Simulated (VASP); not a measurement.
# NbRu (Fm-3m) in VASP: notebook

Runs on NbRu. Level: PBEsol. Tasks: single point, relaxation of cell and atoms.

Program: VASP 6.6.1. These are calculated values, not measurements. Logs are shortened: lines on timing, memory, paths and dates and some standing lists are left out, and cuts for length are marked.

## 1. The cell of the first run

The structure is cubic, space group Fm-3m (No. 225). Conventional cell: a = 5.134 Å, b = 5.134 Å, c = 5.134 Å, α = 90.00°, β = 90.00°, γ = 90.00°. Nb (site symmetry m-3m) has 6 Ru at 2.57 Å within 3.4 Å. Within 3.4 Å of Ru (site symmetry m-3m) lie 6 Nb at 2.57 Å.

## 2. Single point, PBEsol

Contents of INCAR:

```
ALGO = Normal
EDIFF = 1E-6
ENCUT = 500
GGA = PS
GGA_COMPAT = F
ISIF = 2
ISMEAR = 0
LASPH = T
LCHARG = T
LELF = T
LREAL = F
LVHAR = T
LWAVE = F
NBANDS = 20
NELM = 120
PREC = Accurate
SIGMA = 0.1
```

Contents of KPOINTS:

```
k-points
0
Gamma
  9 9 9
```

Contents of POSCAR:

```
NbRu
1.0
    0.0000000000      2.5670199933      2.5670199933
    2.5670199933      0.0000000000      2.5670199933
    2.5670199933      2.5670199933      0.0000000000
Nb Ru
1 1
Direct
    0.0000000000      0.0000000000      0.0000000000
    0.5000000000      0.5000000000      0.5000000000
```

Potentials or basis: VASP PAW PBE potentials, release 64 (Nb_sv, Ru_pv).

On the command line:

```bash
cat potpaw_PBE.64/Nb_sv/POTCAR potpaw_PBE.64/Ru_pv/POTCAR > POTCAR
mpirun -np 1 vasp_std > vasp.out
```

OUTCAR:

```text
EDIFF = 1E-6
   ENCUT = 500
   GGA = PS
   ISIF = 2
   ISMEAR = 0
   LASPH = T
   LREAL = F
   NELM = 120
   PREC = Accurate

 ion  position               nearest neighbor table
   1  0.000  0.000  0.000-   2 2.57   2 2.57   2 2.57   2 2.57   2 2.57   2 2.57
   2  0.500  0.500  0.500-   1 2.57   1 2.57   1 2.57   1 2.57   1 2.57   1 2.57

  LATTYP: Found a face centered cubic cell.
 ALAT       =     5.1340399866

  Lattice vectors:

 A1 = (   0.0000000000,   2.5670199933,   2.5670199933)
 A2 = (   2.5670199933,   0.0000000000,   2.5670199933)
 A3 = (   2.5670199933,   2.5670199933,   0.0000000000)

Analysis of symmetry for initial positions (statically):
=====================================================================
 Subroutine PRICEL returns:
 Original cell was already a primitive cell.

 Routine SETGRP: Setting up the symmetry group for a
 face centered cubic supercell.

 Subroutine GETGRP returns: Found 48 space group operations
 (whereof 48 operations were pure point group operations)
 out of a pool of 48 trial point group operations.

The static configuration has the point symmetry O_h .

Analysis of symmetry for dynamics (positions and initial velocities):
=====================================================================
 Subroutine PRICEL returns:
 Original cell was already a primitive cell.

 Routine SETGRP: Setting up the symmetry group for a
 face centered cubic supercell.

 Subroutine GETGRP returns: Found 48 space group operations
 (whereof 48 operations were pure point group operations)
 out of a pool of 48 trial point group operations.

The dynamic configuration has the point symmetry O_h .

 Subroutine INISYM returns: Found 48 space group operations
 (whereof 48 operations are pure point group operations),
 and found     1 'primitive' translations

----------------------------------------------------------------------------------------

                                     Primitive cell

  volume of cell :      33.8312

  direct lattice vectors                    reciprocal lattice vectors
     0.000000000  2.567019993  2.567019993    -0.194778382  0.194778382  0.194778382
     2.567019993  0.000000000  2.567019993     0.194778382 -0.194778382  0.194778382
     2.567019993  2.567019993  0.000000000     0.194778382  0.194778382 -0.194778382

  length of vectors
     3.630314489  3.630314489  3.630314489     0.337366053  0.337366053  0.337366053

  position of ions in fractional coordinates (direct lattice)
     0.000000000  0.000000000  0.000000000
     0.500000000  0.500000000  0.500000000

  ion indices of the primitive-cell ions
   primitive index   ion index
                 1           1
                 2           2

----------------------------------------------------------------------------------------

 KPOINTS: k-points

Automatic generation of k-mesh.
 Grid dimensions read from file:
 generate k-points for:    9    9    9

 Generating k-lattice:

  Cartesian coordinates                     Fractional coordinates (reciprocal lattice)
    -0.021642042  0.021642042  0.021642042     0.111111111  0.000000000  0.000000000
     0.021642042 -0.021642042  0.021642042     0.000000000  0.111111111  0.000000000
     0.021642042  0.021642042 -0.021642042     0.000000000  0.000000000  0.111111111

  Length of vectors
     0.037485117  0.037485117  0.037485117

  Shift w.r.t. Gamma in fractional coordinates (k-lattice)
     0.000000000  0.000000000  0.000000000

 Subroutine IBZKPT returns following result:
 ===========================================

 Found     35 irreducible k-points:

 Following reciprocal coordinates:
            Coordinates               Weight
  0.000000  0.000000  0.000000      1.000000
  0.111111  0.000000  0.000000      8.000000
  0.222222  0.000000  0.000000      8.000000
  0.333333  0.000000  0.000000      8.000000
  0.444444  0.000000  0.000000      8.000000
  0.111111  0.111111  0.000000      6.000000
[... 16 lines left out ...]
 -0.333333  0.333333  0.000000     12.000000
  0.444444  0.444444  0.000000      6.000000
 [... further k-points ...]
   k-points           NKPTS =     35   k-points in BZ     NKDIM =     35   number of bands    NBANDS=     20
   number of dos      NEDOS =    301   number of ions     NIONS =      2
   total plane-waves  NPLWV =  21952
   dimension x,y,z NGX =    28 NGY =   28 NGZ =   28
   dimension x,y,z NGXF=    56 NGYF=   56 NGZF=   56
   ions per type =               1   1
   NGX,Y,Z   is equivalent  to a cutoff of  12.82, 12.82, 12.82 a.u.
   NGXF,Y,Z  is equivalent  to a cutoff of  25.64, 25.64, 25.64 a.u.
 SYSTEM =  unknown system
   PREC   = accura    normal or accurate (medium, high low for compatibility)
   ISTART =      0    job   : 0-new  1-cont  2-samecut
   ICHARG =      2    charge: 1-file 2-atom 10-const
   ISPIN  =      1    spin polarized calculation?
   LNONCOLLINEAR =      F non collinear calculations
   LSORBIT =      F    spin-orbit coupling
   LASPH  =      T    aspherical Exc in radial PAW
   ENCUT  =  500.0 eV  36.75 Ry    6.06 a.u.   6.62  6.62  6.62*2*pi/ulx,y,z
   NELM   =    120;   NELMIN=  2; NELMDL= -5     # of ELM steps
   EDIFF  = 0.1E-05   stopping-criterion for ELM
   LREAL  =      F    real-space projection
   EDIFFG = 0.1E-04   stopping-criterion for IOM
   NSW    =      0    number of steps for IOM
   IBRION =     -1    ionic relax: 0-MD 1-quasi-New 2-CG
   NFREE  =      0    steps in history (QN), initial steepest desc. (CG)
   ISIF   =      2    stress and relaxation
   ISYM   =      2    0-nonsym 1-usesym 2-fastsym
   POTIM  = 0.5000    time-step for ionic-motion
   TEBEG  =    0.0;   TEEND  =   0.0 temperature during run
   PSTRESS=    0.0 pullay stress
   NELECT =      27.0000    total number of electrons
   NUPDOWN=      -1.0000    fix difference up-down
   EMIN   =  10.00;   EMAX   =-10.00  energy-range for DOS
   EFERMI =   0.00;   METHOD = LEGACY
   ISMEAR =     0;   SIGMA  =   0.10  broadening in eV -4-tet -1-fermi 0-gaus
   EFERMI_NEDOS =   21; number of points for ismear=-14 and -15
   IALGO  =     38    algorithm
   IMIX   =      4    mixing-type and parameters
     AMIX     =   0.40;   BMIX     =  1.00
     AMIX_MAG =   1.60;   BMIX_MAG =  1.00
  volume/ion in A,a.u.               =      16.92       114.15
  Fermi-wavevector in a.u.,A,eV,Ry     =   1.518530  2.869606 31.374146  2.305935
  Thomas-Fermi vector in A             =   2.627639
   LORBIT       =      0    0 simple, 1 ext, 2 COOP (PROOUT), +10 PAW based schemes
   GGA     = PS    functional components
   LHFCALC =     F    Hartree Fock is set to
   AEXX    =    0.0000 exact exchange contribution
   IVDW    =     0    specifies the selected vdW correction
   LEPSILON=     F    determine dielectric tensor
   LRPA    =     F    only Hartree local field effects (RPA)
 non-spin polarized calculation
 Gauss-broadening in eV      SIGMA  =   0.10
  energy-cutoff  :      500.00
  volume of cell :       33.83
 maximum number of plane-waves:       889
   NGX = 13   NGY = 13   NGZ = 13

 number of electron      26.9999997 magnetization

 Free energy of the ion-electron system (eV)
  ---------------------------------------------------
  ext. energy  EPLUGINS =         0.00000000
  ---------------------------------------------------
  free energy    TOTEN  =       -20.26282575 eV

  energy without entropy =      -20.25310132  energy(sigma->0) =      -20.25796353

 E-fermi :  10.9987     XC(G=0): -12.8336

 val. band max:       10.9513722028   @ k =  -0.3333   0.2222   0.0000
 cond. band min:      11.0147193902   @ k =  -0.3333   0.2222   0.0000
 fundamental gap:      0.0633471874
 Fermi energy:        10.9987394049

 k-point     1 :       0.0000    0.0000    0.0000
  band No.  band energies     occupation
      1     -44.1278      2.00000
      2     -31.2830      2.00000
      3     -31.2830      2.00000
      4     -31.2830      2.00000
      5     -20.1287      2.00000
      6     -20.1287      2.00000
[... 12 lines left out ...]
     19      18.8821      0.00000
     20      22.4939      0.00000

 k-point     2 :       0.1111    0.0000    0.0000
  band No.  band energies     occupation
      1     -44.1274      2.00000
      2     -31.2836      2.00000
      3     -31.2827      2.00000
      4     -31.2827      2.00000
      5     -20.1549      2.00000
      6     -20.1392      2.00000
[... 12 lines left out ...]
     19      19.3915      0.00000
     20      22.3704      0.00000

 k-point     3 :       0.2222    0.0000    0.0000
  band No.  band energies     occupation
      1     -44.1263      2.00000
      2     -31.2852      2.00000
      3     -31.2820      2.00000
      4     -31.2820      2.00000
      5     -20.2206      2.00000
      6     -20.1656      2.00000
[... 12 lines left out ...]
     19      19.7976      0.00000
     20      20.9743      0.00000

 k-point     4 :       0.3333    0.0000    0.0000
  band No.  band energies     occupation
      1     -44.1251      2.00000
      2     -31.2869      2.00000
      3     -31.2811      2.00000
      4     -31.2811      2.00000
      5     -20.2942      2.00000
      6     -20.1954      2.00000
[... 12 lines left out ...]
     19      17.2016      0.00000
     20      22.5879      0.00000

 k-point     5 :       0.4444    0.0000    0.0000
  band No.  band energies     occupation
      1     -44.1243      2.00000
      2     -31.2880      2.00000
      3     -31.2805      2.00000
      4     -31.2805      2.00000
      5     -20.3416      2.00000
      6     -20.2149      2.00000
[... 12 lines left out ...]
     19      15.0615      0.00000
     20      22.6393      0.00000

 k-point     6 :       0.1111    0.1111    0.0000
  band No.  band energies     occupation
      1     -44.1271      2.00000
      2     -31.2862      2.00000
      3     -31.2862      2.00000
      4     -31.2783      2.00000
      5     -20.1754      2.00000
      6     -20.1344      2.00000
[... 12 lines left out ...]
     19      19.5625      0.00000
     20      22.4974      0.00000

 k-point     7 :       0.2222    0.1111    0.0000
  band No.  band energies     occupation
      1     -44.1258      2.00000
      2     -31.2891      2.00000
      3     -31.2884      2.00000
      4     -31.2775      2.00000
      5     -20.2240      2.00000
      6     -20.1541      2.00000
[... 12 lines left out ...]
     19      20.4754      0.00000
     20      21.3481      0.00000
[... 277 lines left out ...]
 k-point    20 :       0.3333    0.3333    0.0000
  band No.  band energies     occupation
      1     -44.1173      2.00000
      2     -31.3100      2.00000
      3     -31.3038      2.00000
      4     -31.3038      2.00000
      5     -20.2721      2.00000
      6     -20.1620      2.00000
[... 12 lines left out ...]
     19      19.2547      0.00000
     20      19.2547      0.00000

 k-point    21 :       0.4444    0.3333    0.0000
  band No.  band energies     occupation
      1     -44.1146      2.00000
      2     -31.3270      2.00000
      3     -31.3056      2.00000
      4     -31.3050      2.00000
      5     -20.2592      2.00000
      6     -20.1816      2.00000
[... 12 lines left out ...]
     19      17.5030      0.00000
     20      19.2531      0.00000

 k-point    22 :      -0.4444    0.3333    0.0000
  band No.  band energies     occupation
      1     -44.1142      2.00000
      2     -31.3350      2.00000
      3     -31.3024      2.00000
      4     -31.3002      2.00000
      5     -20.2442      2.00000
      6     -20.2169      2.00000
[... 12 lines left out ...]
     19      15.5372      0.00000
     20      20.0691      0.00000

 k-point    23 :      -0.3333    0.3333    0.0000
  band No.  band energies     occupation
      1     -44.1164      2.00000
      2     -31.3302      2.00000
      3     -31.2957      2.00000
      4     -31.2917      2.00000
      5     -20.2751      2.00000
      6     -20.2100      2.00000
[... 12 lines left out ...]
     19      16.2430      0.00000
     20      20.1652      0.00000

 k-point    24 :       0.4444    0.4444    0.0000
  band No.  band energies     occupation
      1     -44.1116      2.00000
      2     -31.3435      2.00000
      3     -31.3100      2.00000
      4     -31.3100      2.00000
      5     -20.2456      2.00000
      6     -20.1703      2.00000
[... 12 lines left out ...]
     19      17.2051      0.00000
     20      17.2051      0.00000

 [... further k-points ...]

------------------------ aborting loop because EDIFF is reached ----------------------------------------

  FORCE on cell =-STRESS in cart. coord.  units (eV):
  Direction    XX          YY          ZZ          XY          YZ          ZX
  --------------------------------------------------------------------------------------
  -------------------------------------------------------------------------------------
  Total       -0.0094435     -0.0094435     -0.0094435      0.0000000      0.0000000      0.0000000
  in kB       -0.4472232     -0.4472232     -0.4472232      0.0000000      0.0000000      0.0000000
  external PRESSURE =      -0.4472232 kB  Pullay stress =       0.0000000 kB

 VOLUME and BASIS-vectors are now :
 -----------------------------------------------------------------------------
  energy-cutoff  :      500.00
  volume of cell :       33.83
      direct lattice vectors                 reciprocal lattice vectors
     0.000000000  2.567019993  2.567019993    -0.194778382  0.194778382  0.194778382
     2.567019993  0.000000000  2.567019993     0.194778382 -0.194778382  0.194778382
     2.567019993  2.567019993  0.000000000     0.194778382  0.194778382 -0.194778382

 POSITION                                       TOTAL-FORCE (eV/Angst)
 -----------------------------------------------------------------------------------
      0.00000      0.00000      0.00000         0.000000     -0.000000      0.000000
      2.56702      2.56702      2.56702        -0.000000      0.000000      0.000000
 -----------------------------------------------------------------------------------
    total drift:                                0.000000      0.000000      0.000000

  FREE ENERGIE OF THE ION-ELECTRON SYSTEM (eV)
  ---------------------------------------------------
  free  energy   TOTEN  =       -20.2628257454 eV

  energy  without entropy=      -20.2531013164  energy(sigma->0) =      -20.25796353
```

It took 13 s on 1 thread of Intel Xeon 6975P-C (Granite Rapids), shared host; peak memory 0.17 GiB.

Results:

```
Free energy            : -20.2628 eV
Pressure               : 0.0 GPa
Band gap on the k mesh : zero (an odd number of electrons rules out a gap without spin polarisation)
```

Levels at points of the mesh, in eV from the Fermi level:
```
           k point  band 9  band 10  band 11  band 12  band 13  band 14  band 15  band 16  band 17  band 18
(0.00, 0.00, 0.00)   -4.52    -4.52    -4.09    -4.09    -4.09     3.52     3.52     3.52     6.00     6.00
```

Caveat: the PAW data sets were made with another functional, which shifts forces and pressure a little.

## 3. Relaxation of cell and atoms, PBEsol

This run uses another cell than the first one, of 15.25 Å³/atom.

Contents of INCAR:

```
ALGO = Normal
EDIFF = 1E-7
EDIFFG = -0.03
ENCUT = 500
GGA = PS
GGA_COMPAT = False
IBRION = 2
ISIF = 3
ISMEAR = 0
LASPH = True
LCHARG = False
LREAL = False
LWAVE = False
NELM = 120
NELMIN = 4
NSW = 80
PREC = Accurate
SIGMA = 0.1
```

KPOINTS is that of step 2.

Contents of POSCAR:

```
NbRu
1.0
    0.0000000000      2.4800000000      2.4800000000
    2.4800000000      0.0000000000      2.4800000000
    2.4800000000      2.4800000000      0.0000000000
Nb Ru
1 1
Direct
    0.0000000000      0.0000000000      0.0000000000
    0.5000000000      0.5000000000      0.5000000000
```

Potentials or basis: VASP PAW PBE potentials, release 64 (Nb_sv, Ru_pv).

On the command line:

```bash
cat potpaw_PBE.64/Nb_sv/POTCAR potpaw_PBE.64/Ru_pv/POTCAR > POTCAR
mpirun -np 1 vasp_std > vasp.out
```

Run time: 45 s. Hardware: 1 thread of Intel Xeon 6975P-C (Granite Rapids), shared host; peak memory 0.17 GiB.

The run converged. Its results:

| Quantity | Value |
| --- | --- |
| Free energy | -20.2583 eV |
| Relaxed volume | 16.93 Å³/atom |
| Relaxed cell | a = 3.631 Å, b = 3.631 Å, c = 3.631 Å, α = 60.00°, β = 60.00°, γ = 60.00° |
| Space group after relaxing (to 0.1 Å) | Fm-3m (No. 225) |
| Energy gained by relaxing | 125.8 meV/atom |
| Ionic steps | 4 |
| Pressure after relaxing | -0.2 GPa |
| Band gap on the k mesh | zero (an odd number of electrons rules out a gap without spin polarisation) |

Step by step:
| step | energy change (eV) | largest force (eV/Å) | pressure (GPa) | volume (Å³) |
| --- | --- | --- | --- | --- |
| 1 | 0.0000 | 0.0000 | 26.66 | 30.51 |
| 2 | 0.8287 | 0.0000 | -29.94 | 43.14 |
| 3 | -0.2497 | 0.0000 | -1.89 | 34.13 |
| 4 | -0.2515 | 0.0000 | -0.23 | 33.86 |

Final structure:
```
Nb Ru
1.0
     0.00000    2.56764    2.56764
     2.56764    0.00000    2.56764
     2.56764    2.56764    0.00000
Nb Ru
1 1
Cartesian
  0.0000 0.0000 0.0000
  2.5676 2.5676 2.5676
```

Levels at points of the mesh, in eV from the Fermi level:
```tsv
k point	band 10	band 11	band 12	band 13	band 14	band 15	band 16	band 17
(0.00, 0.00, 0.00)	-4.52	-4.08	-4.08	-4.08	3.52	3.52	3.52	5.99
```

Caveat: the PAW data sets were made with another functional, which shifts forces and pressure a little.

The gap in the log of VASP goes by the Fermi energy; the results here count the filled bands.